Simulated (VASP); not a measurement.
# LaGaS3 (perovskite type (invented)) (Pm-3m) in VASP: a series of runs

The runs below take LaGaS3 (perovskite type (invented)) through single point, relaxation of cell and atoms, with PBE.

Program: VASP 6.6.1. These are calculated values, not measurements. Logs are shortened: lines on timing, memory, paths and dates and some standing lists are left out, and cuts for length are marked.

**1. The cell of the first run**

Symmetry: Pm-3m, No. 221, cubic system. Conventional cell: a = 4.745 Å, b = 4.745 Å, c = 4.745 Å, α = 90.00°, β = 90.00°, γ = 90.00°. Within 4.4 Å of La (site symmetry m-3m) lie 12 S at 3.36 Å and 8 Ga at 4.11 Å. Within 3.1 Å of Ga (site symmetry m-3m) lie 6 S at 2.37 Å. Within 3.1 Å of S (site symmetry 4/mmm) lie 2 Ga at 2.37 Å.

**2. Single point, PBE**

Contents of INCAR:

```
  PREC = Accurate
  ENCUT = 520
  EDIFF = 1E-6
  ISMEAR = 0
  SIGMA = 0.1
  LREAL = F
  LASPH = T
  NELM = 100
  ALGO = Normal
  ISIF = 2
  LWAVE = F
  LCHARG = F
  GGA = PE
  NBANDS = 29
```

Contents of KPOINTS:

```
Automatic mesh
0
Gamma
  8 8 8
```

Contents of POSCAR:

```
LaGaS3
1.0
    4.7452422739      0.0000000000      0.0000000000
    0.0000000000      4.7452422739      0.0000000000
    0.0000000000      0.0000000000      4.7452422739
La Ga S
1 1 3
Direct
    0.0000000000      0.0000000000      0.0000000000
    0.5000000000      0.5000000000      0.5000000000
    0.5000000000      0.5000000000      0.0000000000
    0.5000000000      0.0000000000      0.5000000000
    0.0000000000      0.5000000000      0.5000000000
```

Potentials or basis: VASP PAW PBE potentials, release 64 (La, Ga_d, S).

Run with:

```sh
cat potpaw_PBE.64/La/POTCAR potpaw_PBE.64/Ga_d/POTCAR potpaw_PBE.64/S/POTCAR > POTCAR
mpirun -np 1 vasp_std > vasp.out
```

OUTCAR:

```text
PREC = Accurate
   ENCUT = 520
   EDIFF = 1E-6
   ISMEAR = 0
   LREAL = F
   LASPH = T
   NELM = 100
   ISIF = 2
   GGA = PE

 ion  position               nearest neighbor table
   1  0.000  0.000  0.000-
   2  0.500  0.500  0.500-   3 2.37   4 2.37   5 2.37   3 2.37   4 2.37   5 2.37
   3  0.500  0.500  0.000-   2 2.37   2 2.37
   4  0.500  0.000  0.500-   2 2.37   2 2.37
   5  0.000  0.500  0.500-   2 2.37   2 2.37

  LATTYP: Found a simple cubic cell.
 ALAT       =     4.7452422739

  Lattice vectors:

 A1 = (   4.7452422739,   0.0000000000,   0.0000000000)
 A2 = (   0.0000000000,   4.7452422739,   0.0000000000)
 A3 = (   0.0000000000,   0.0000000000,   4.7452422739)

Analysis of symmetry for initial positions (statically):
=====================================================================
 Subroutine PRICEL returns:
 Original cell was already a primitive cell.

 Routine SETGRP: Setting up the symmetry group for a
 simple cubic supercell.

 Subroutine GETGRP returns: Found 48 space group operations
 (whereof 48 operations were pure point group operations)
 out of a pool of 48 trial point group operations.

The static configuration has the point symmetry O_h .

Analysis of symmetry for dynamics (positions and initial velocities):
=====================================================================
 Subroutine PRICEL returns:
 Original cell was already a primitive cell.

 Routine SETGRP: Setting up the symmetry group for a
 simple cubic supercell.

 Subroutine GETGRP returns: Found 48 space group operations
 (whereof 48 operations were pure point group operations)
 out of a pool of 48 trial point group operations.

The dynamic configuration has the point symmetry O_h .

 Subroutine INISYM returns: Found 48 space group operations
 (whereof 48 operations are pure point group operations),
 and found     1 'primitive' translations

----------------------------------------------------------------------------------------

                                     Primitive cell

  volume of cell :     106.8502

  direct lattice vectors                    reciprocal lattice vectors
     4.745242274  0.000000000  0.000000000     0.210737396  0.000000000  0.000000000
     0.000000000  4.745242274  0.000000000     0.000000000  0.210737396  0.000000000
     0.000000000  0.000000000  4.745242274     0.000000000  0.000000000  0.210737396

  length of vectors
     4.745242274  4.745242274  4.745242274     0.210737396  0.210737396  0.210737396

  position of ions in fractional coordinates (direct lattice)
     0.000000000  0.000000000  0.000000000
     0.500000000  0.500000000  0.500000000
     0.500000000  0.500000000  0.000000000
     0.500000000  0.000000000  0.500000000
     0.000000000  0.500000000  0.500000000

  ion indices of the primitive-cell ions
   primitive index   ion index
                 1           1
                 2           2
                 3           3
                 4           4
                 5           5

----------------------------------------------------------------------------------------

 KPOINTS: Automatic mesh

Automatic generation of k-mesh.
 Grid dimensions read from file:
 generate k-points for:    8    8    8

 Generating k-lattice:

  Cartesian coordinates                     Fractional coordinates (reciprocal lattice)
     0.026342174  0.000000000  0.000000000     0.125000000  0.000000000  0.000000000
     0.000000000  0.026342174  0.000000000     0.000000000  0.125000000  0.000000000
     0.000000000  0.000000000  0.026342174     0.000000000  0.000000000  0.125000000

  Length of vectors
     0.026342174  0.026342174  0.026342174

  Shift w.r.t. Gamma in fractional coordinates (k-lattice)
     0.000000000  0.000000000  0.000000000

 Subroutine IBZKPT returns following result:
 ===========================================

 Found     35 irreducible k-points:

 Following reciprocal coordinates:
            Coordinates               Weight
  0.000000  0.000000  0.000000      1.000000
  0.125000  0.000000  0.000000      6.000000
  0.250000  0.000000  0.000000      6.000000
  0.375000  0.000000  0.000000      6.000000
  0.500000  0.000000  0.000000      3.000000
  0.125000  0.125000  0.000000     12.000000
[... 16 lines left out ...]
  0.375000  0.375000  0.125000     24.000000
  0.500000  0.375000  0.125000     24.000000
 [... further k-points ...]
   k-points           NKPTS =     35   k-points in BZ     NKDIM =     35   number of bands    NBANDS=     29
   number of dos      NEDOS =    301   number of ions     NIONS =      5
   total plane-waves  NPLWV =  46656
   dimension x,y,z NGX =    36 NGY =   36 NGZ =   36
   dimension x,y,z NGXF=    72 NGYF=   72 NGZF=   72
   ions per type =               1   1   3
   NGX,Y,Z   is equivalent  to a cutoff of  12.61, 12.61, 12.61 a.u.
   NGXF,Y,Z  is equivalent  to a cutoff of  25.22, 25.22, 25.22 a.u.
 SYSTEM =  unknown system
   PREC   = accura    normal or accurate (medium, high low for compatibility)
   ISTART =      0    job   : 0-new  1-cont  2-samecut
   ICHARG =      2    charge: 1-file 2-atom 10-const
   ISPIN  =      1    spin polarized calculation?
   LNONCOLLINEAR =      F non collinear calculations
   LSORBIT =      F    spin-orbit coupling
   LASPH  =      T    aspherical Exc in radial PAW
   ENCUT  =  520.0 eV  38.22 Ry    6.18 a.u.   8.82  8.82  8.82*2*pi/ulx,y,z
   NELM   =    100;   NELMIN=  2; NELMDL= -5     # of ELM steps
   EDIFF  = 0.1E-05   stopping-criterion for ELM
   LREAL  =      F    real-space projection
   EDIFFG = 0.1E-04   stopping-criterion for IOM
   NSW    =      0    number of steps for IOM
   IBRION =     -1    ionic relax: 0-MD 1-quasi-New 2-CG
   NFREE  =      0    steps in history (QN), initial steepest desc. (CG)
   ISIF   =      2    stress and relaxation
   ISYM   =      2    0-nonsym 1-usesym 2-fastsym
   POTIM  = 0.5000    time-step for ionic-motion
   TEBEG  =    0.0;   TEEND  =   0.0 temperature during run
   PSTRESS=    0.0 pullay stress
   NELECT =      42.0000    total number of electrons
   NUPDOWN=      -1.0000    fix difference up-down
   EMIN   =  10.00;   EMAX   =-10.00  energy-range for DOS
   EFERMI =   0.00;   METHOD = LEGACY
   ISMEAR =     0;   SIGMA  =   0.10  broadening in eV -4-tet -1-fermi 0-gaus
   EFERMI_NEDOS =   21; number of points for ismear=-14 and -15
   IALGO  =     38    algorithm
   IMIX   =      4    mixing-type and parameters
     AMIX     =   0.40;   BMIX     =  1.00
     AMIX_MAG =   1.60;   BMIX_MAG =  1.00
  volume/ion in A,a.u.               =      21.37       144.21
  Fermi-wavevector in a.u.,A,eV,Ry     =   1.199222  2.266201 19.566988  1.438133
  Thomas-Fermi vector in A             =   2.335090
   LORBIT       =      0    0 simple, 1 ext, 2 COOP (PROOUT), +10 PAW based schemes
   GGA     = PE    functional components
   LHFCALC =     F    Hartree Fock is set to
   AEXX    =    0.0000 exact exchange contribution
   IVDW    =     0    specifies the selected vdW correction
   LEPSILON=     F    determine dielectric tensor
   LRPA    =     F    only Hartree local field effects (RPA)
 non-spin polarized calculation
 Gauss-broadening in eV      SIGMA  =   0.10
  energy-cutoff  :      520.00
  volume of cell :      106.85
 maximum number of plane-waves:      2901
 NGX is ok and might be reduce to    36
   NGX = 17   NGY = 17   NGZ = 17

 number of electron      42.0000002 magnetization

 Free energy of the ion-electron system (eV)
  ---------------------------------------------------
  ext. energy  EPLUGINS =         0.00000000
  ---------------------------------------------------
  free energy    TOTEN  =       -25.51852888 eV

  energy without entropy =      -25.51417579  energy(sigma->0) =      -25.51635234

 E-fermi :   6.2656     XC(G=0): -10.1620

 val. band max:        6.2344578518   @ k =   0.5000   0.3750   0.3750
 cond. band min:       6.2991020374   @ k =   0.5000   0.5000   0.0000
 fundamental gap:      0.0646441856
 Fermi energy:         6.2655877165

 k-point     1 :       0.0000    0.0000    0.0000
  band No.  band energies     occupation
      1     -26.7681      2.00000
      2     -10.3231      2.00000
      3     -10.3231      2.00000
      4     -10.3231      2.00000
      5      -8.5850      2.00000
      6      -8.5850      2.00000
[... 21 lines left out ...]
     28       8.1416      0.00000
     29       8.3031      0.00000

 k-point     2 :       0.1250    0.0000    0.0000
  band No.  band energies     occupation
      1     -26.7676      2.00000
      2     -10.3536      2.00000
      3     -10.3213      2.00000
      4     -10.3213      2.00000
      5      -8.5846      2.00000
      6      -8.5691      2.00000
[... 21 lines left out ...]
     28       8.1983      0.00000
     29       8.1988      0.00000

 k-point     3 :       0.2500    0.0000    0.0000
  band No.  band energies     occupation
      1     -26.7663      2.00000
      2     -10.4238      2.00000
      3     -10.3168      2.00000
      4     -10.3168      2.00000
      5      -8.5836      2.00000
      6      -8.5316      2.00000
[... 21 lines left out ...]
     28       8.1801      0.00000
     29       8.1801      0.00000

 k-point     4 :       0.3750    0.0000    0.0000
  band No.  band energies     occupation
      1     -26.7651      2.00000
      2     -10.4898      2.00000
      3     -10.3123      2.00000
      4     -10.3123      2.00000
      5      -8.5826      2.00000
      6      -8.4951      2.00000
[... 21 lines left out ...]
     28       8.1777      0.00000
     29       8.1777      0.00000

 k-point     5 :       0.5000    0.0000    0.0000
  band No.  band energies     occupation
      1     -26.7647      2.00000
      2     -10.5161      2.00000
      3     -10.3104      2.00000
      4     -10.3104      2.00000
      5      -8.5822      2.00000
      6      -8.4803      2.00000
[... 21 lines left out ...]
     28       8.1774      0.00000
     29       8.7969      0.00000
[... 510 lines left out ...]
     28       8.1797      0.00000
     29       8.3839      0.00000

 k-point    22 :       0.5000    0.2500    0.1250
  band No.  band energies     occupation
      1     -26.7626      2.00000
      2     -10.4708      2.00000
      3     -10.3740      2.00000
      4     -10.3200      2.00000
      5      -8.5397      2.00000
      6      -8.4471      2.00000
[... 21 lines left out ...]
     28       8.1601      0.00000
     29       9.1167      0.00000

 k-point    23 :       0.3750    0.3750    0.1250
  band No.  band energies     occupation
      1     -26.7619      2.00000
      2     -10.4348      2.00000
      3     -10.4191      2.00000
      4     -10.3166      2.00000
      5      -8.5322      2.00000
      6      -8.4298      2.00000
[... 21 lines left out ...]
     28       8.1556      0.00000
     29       8.6991      0.00000

 k-point    24 :       0.5000    0.3750    0.1250
  band No.  band energies     occupation
      1     -26.7615      2.00000
      2     -10.4459      2.00000
      3     -10.4176      2.00000
      4     -10.3140      2.00000
      5      -8.5310      2.00000
      6      -8.4144      2.00000
[... 21 lines left out ...]
     28       8.1191      0.00000
     29       9.0416      0.00000

 [... further k-points ...]

------------------------ aborting loop because EDIFF is reached ----------------------------------------

  FORCE on cell =-STRESS in cart. coord.  units (eV):
  Direction    XX          YY          ZZ          XY          YZ          ZX
  --------------------------------------------------------------------------------------
  -------------------------------------------------------------------------------------
  Total       -0.0031700     -0.0031700     -0.0031700     -0.0000000     -0.0000000     -0.0000000
  in kB       -0.0475326     -0.0475326     -0.0475326     -0.0000000     -0.0000000     -0.0000000
  external PRESSURE =      -0.0475326 kB  Pullay stress =       0.0000000 kB

 VOLUME and BASIS-vectors are now :
 -----------------------------------------------------------------------------
  energy-cutoff  :      520.00
  volume of cell :      106.85
      direct lattice vectors                 reciprocal lattice vectors
     4.745242274  0.000000000  0.000000000     0.210737396  0.000000000  0.000000000
     0.000000000  4.745242274  0.000000000     0.000000000  0.210737396  0.000000000
     0.000000000  0.000000000  4.745242274     0.000000000  0.000000000  0.210737396

 POSITION                                       TOTAL-FORCE (eV/Angst)
 -----------------------------------------------------------------------------------
      0.00000      0.00000      0.00000         0.000000      0.000000      0.000000
      2.37262      2.37262      2.37262         0.000000      0.000000      0.000000
      2.37262      2.37262      0.00000         0.000000      0.000000      0.000000
      2.37262      0.00000      2.37262         0.000000      0.000000      0.000000
      0.00000      2.37262      2.37262         0.000000      0.000000      0.000000
 -----------------------------------------------------------------------------------
    total drift:                                0.000000      0.000000      0.000000

  FREE ENERGIE OF THE ION-ELECTRON SYSTEM (eV)
  ---------------------------------------------------
  free  energy   TOTEN  =       -25.5185288770 eV

  energy  without entropy=      -25.5141757933  energy(sigma->0) =      -25.51635234
```

It took 50 s on 1 thread of Intel Xeon 6975P-C (Granite Rapids), shared host; peak memory 0.28 GiB.

What came out:

* Free energy: -25.5185 eV
* Pressure: 0.0 GPa
* Band gap on the k mesh: zero (band 21 reaches 6.39 eV, above the bottom of band 22 at 5.82 eV)

Caveat: spin-orbit coupling is left out, which moves the levels of the heavy elements.

[end of part 1 of 2]
